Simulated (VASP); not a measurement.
Computed with r2SCAN meta-GGA, VASP's PBE PAW potentials (set 64) (plane waves; VASP).

A VASP calculation is set up with these files.

File KPOINTS:
```
Automatic mesh
0
Gamma
7 7 7
0 0 0
```

POSCAR:
```
Mn3Ge
1
    3.7804514016     0.0000000000    -0.0000000000
   -0.0000000000     3.7804514016    -0.0000000000
    0.0000000000    -0.0000000000     3.7804514016
Mn Ge
3 1
Direct
  0.0000000000   0.5000000000   0.5000000000
  0.5000000000   0.0000000000   0.5000000000
  0.5000000000   0.5000000000   0.0000000000
  0.0000000000   0.0000000000   0.0000000000
```

### INCAR
```
SYSTEM  =  Mn3Ge
PREC  =  Accurate; ENCUT  =  400; LREAL  =  .False.
LASPH  =  .True.
EDIFF  =  1E-6; NELM  =  100; ALGO  =  Normal
LMAXMIX  =  4; LMIXTAU  =  .True.
ISMEAR  =  1; SIGMA  =  0.1
METAGGA  =  R2SCAN
ISPIN  =  2
IBRION  =  2; NSW  =  60; ISIF  =  3
EDIFFG  =  -0.02
LWAVE  =  .False.; LCHARG  =  .False.; LORBIT  =  10
```

POTCAR, in this order: Mn_pv Ge_d (PBE.64 set). Program: vasp_std. The INCAR's line for the spin-polarised start is left out here.

The run wrote:

OSZICAR:
```
       N       E                     dE             d eps       ncg     rms          rms(c)
DAV:   1     0.535406922126E+03    0.53541E+03   -0.25591E+04  3376   0.277E+03
DAV:   2    -0.590453352269E+01   -0.54131E+03   -0.51963E+03  2884   0.657E+02
DAV:   3    -0.671279176543E+02   -0.61223E+02   -0.58822E+02  2988   0.182E+02
DAV:   4    -0.692676216946E+02   -0.21397E+01   -0.21313E+01  3212   0.372E+01
DAV:   5    -0.693125765784E+02   -0.44955E-01   -0.44944E-01  3164   0.596E+00    0.221E+01
DAV:   6    -0.594845223211E+02    0.98281E+01   -0.49106E+01  2964   0.620E+01    0.193E+01
DAV:   7    -0.584060373546E+02    0.10785E+01   -0.62564E+00  2956   0.232E+01    0.654E+00
DAV:   8    -0.585095103088E+02   -0.10347E+00   -0.46696E-01  3152   0.430E+00    0.409E+00
DAV:   9    -0.584811125968E+02    0.28398E-01   -0.28920E-01  3204   0.372E+00    0.238E+00
DAV:  10    -0.585400799379E+02   -0.58967E-01   -0.42287E-02  3016   0.164E+00    0.129E+00
DAV:  11    -0.585505035004E+02   -0.10424E-01   -0.27267E-02  3188   0.111E+00    0.319E-01
DAV:  12    -0.585513008706E+02   -0.79737E-03   -0.22940E-03  3072   0.317E-01    0.169E-01
DAV:  13    -0.585514896134E+02   -0.18874E-03   -0.17750E-04  3140   0.108E-01    0.610E-02
DAV:  14    -0.585515284662E+02   -0.38853E-04   -0.66581E-05  3204   0.623E-02    0.232E-02
DAV:  15    -0.585514945033E+02    0.33963E-04   -0.81046E-06  2720   0.198E-02    0.137E-02
DAV:  16    -0.585515011440E+02   -0.66407E-05   -0.27726E-06  2504   0.128E-02    0.571E-03
DAV:  17    -0.585514993754E+02    0.17686E-05   -0.36628E-07  1600   0.457E-03    0.251E-03
DAV:  18    -0.585514992542E+02    0.12119E-06   -0.59542E-08  1576   0.204E-03
   1 F= -.58551499E+02 E0= -.58552896E+02  d E =-.585515E+02  mag=     9.3435
       N       E                     dE             d eps       ncg     rms          rms(c)
DAV:   1    -0.586898719909E+02   -0.13837E+00   -0.19417E+00  3140   0.158E+01    0.340E+00
DAV:   2    -0.585670605416E+02    0.12281E+00   -0.73652E-01  2984   0.786E+00    0.295E+00
DAV:   3    -0.585553703308E+02    0.11690E-01   -0.47727E-02  3060   0.220E+00    0.744E-01
DAV:   4    -0.585529549706E+02    0.24154E-02   -0.64338E-03  3456   0.638E-01    0.330E-01
DAV:   5    -0.585514915503E+02    0.14634E-02   -0.15252E-03  3432   0.283E-01    0.109E-01
DAV:   6    -0.585514313869E+02    0.60163E-04   -0.21274E-04  3508   0.141E-01    0.443E-02
DAV:   7    -0.585514651762E+02   -0.33789E-04   -0.64128E-05  3020   0.700E-02    0.214E-02
DAV:   8    -0.585514739357E+02   -0.87595E-05   -0.33830E-06  2648   0.140E-02    0.846E-03
DAV:   9    -0.585514615810E+02    0.12355E-04   -0.89198E-07  1832   0.830E-03    0.278E-03
DAV:  10    -0.585514616693E+02   -0.88330E-07   -0.14394E-07  1512   0.334E-03
   2 F= -.58551462E+02 E0= -.58552724E+02  d E =0.375849E-04  mag=     9.3440
       N       E                     dE             d eps       ncg     rms          rms(c)
DAV:   1    -0.585890501275E+02   -0.37589E-01   -0.51904E-01  3148   0.828E+00    0.171E+00
DAV:   2    -0.585557328519E+02    0.33317E-01   -0.19423E-01  2996   0.400E+00    0.149E+00
DAV:   3    -0.585538580140E+02    0.18748E-02   -0.11473E-02  3060   0.108E+00    0.391E-01
DAV:   4    -0.585529142656E+02    0.94375E-03   -0.16045E-03  3468   0.323E-01    0.167E-01
DAV:   5    -0.585524220598E+02    0.49221E-03   -0.44934E-04  3452   0.158E-01    0.499E-02
DAV:   6    -0.585523888007E+02    0.33259E-04   -0.47798E-05  3412   0.688E-02    0.236E-02
DAV:   7    -0.585523714162E+02    0.17385E-04   -0.20003E-05  3112   0.424E-02    0.964E-03
DAV:   8    -0.585523674707E+02    0.39455E-05   -0.88614E-07  1828   0.832E-03    0.448E-03
DAV:   9    -0.585523734302E+02   -0.59595E-05   -0.23804E-07  1492   0.467E-03    0.135E-03
DAV:  10    -0.585523738423E+02   -0.41210E-06   -0.38836E-08  1476   0.173E-03
   3 F= -.58552374E+02 E0= -.58553854E+02  d E =-.874588E-03  mag=     9.3496
```

**OUTCAR**
```
------------------------ aborting loop because EDIFF is reached ----------------------------------------
  FORCE on cell =-STRESS in cart. coord.  units (eV):
  Direction    XX          YY          ZZ          XY          YZ          ZX
  --------------------------------------------------------------------------------------
  Total       -0.0076817     -0.0076817     -0.0076817     -0.0000000     -0.0000000      0.0000000
  in kB       -0.2290709     -0.2290709     -0.2290709     -0.0000000     -0.0000000      0.0000000
  external PRESSURE =      -0.2290709 kB  Pullay stress =       0.0000000 kB
  volume of cell :       53.73
      direct lattice vectors                 reciprocal lattice vectors
     3.773399163 -0.000000000 -0.000000000     0.265013044  0.000000000 -0.000000000
    -0.000000000  3.773399163 -0.000000000     0.000000000  0.265013044 -0.000000000
     0.000000000  0.000000000  3.773399163     0.000000000  0.000000000  0.265013044
 POSITION                                       TOTAL-FORCE (eV/Angst)
 -----------------------------------------------------------------------------------
      0.00000      1.88670      1.88670        -0.000000      0.000000      0.000000
      1.88670     -0.00000      1.88670         0.000000      0.000000      0.000000
      1.88670      1.88670     -0.00000        -0.000000     -0.000000      0.000000
      0.00000      0.00000      0.00000         0.000000     -0.000000      0.000000
 -----------------------------------------------------------------------------------
    total drift:                                0.000000      0.000000      0.000000
  FREE ENERGIE OF THE ION-ELECTRON SYSTEM (eV)
  ---------------------------------------------------
  free  energy   TOTEN  =       -58.5523738423 eV

  energy  without entropy=      -58.5568141722  energy(sigma->0) =      -58.55385395

 total charge

# of ion       s       p       d       tot
------------------------------------------
    1        0.349   6.279   5.070  11.699
    2        0.349   6.279   5.070  11.699
    3        0.349   6.279   5.070  11.699
    4        1.071   1.319  10.076  12.466
--------------------------------------------------
tot          2.119  20.157  25.287  47.563

 magnetization (x)

# of ion       s       p       d       tot
------------------------------------------
    1       -0.003   0.008   3.170   3.175
    2       -0.003   0.008   3.170   3.175
    3       -0.003   0.008   3.170   3.175
    4       -0.017  -0.264   0.011  -0.270
--------------------------------------------------
tot         -0.025  -0.242   9.521   9.254

 reached required accuracy - stopping structural energy minimisation
```
(Selected blocks of OUTCAR.)

**CONTCAR**
```
Mn3Ge
   1.00000000000000
     3.7733991627952221   -0.0000000000000000   -0.0000000000000000
    -0.0000000000000000    3.7733991627952221   -0.0000000000000000
     0.0000000000000000    0.0000000000000000    3.7733991627952221
  Mn              Ge
     3     1
Direct
     0.0000000000000000    0.5000000000000000    0.5000000000000000
     0.5000000000000000    0.0000000000000000    0.5000000000000000
     0.5000000000000000    0.5000000000000000    0.0000000000000000
     0.0000000000000000    0.0000000000000000    0.0000000000000000
```

The run has a spin-polarised start.

The structure comes from a computed database's Mn3Ge entry (Pm-3m); how it stands against other phases isn't given here. This run relaxes it. Symmetry was kept, so distortions that lower it aren't found. The start is the result of an earlier pass.
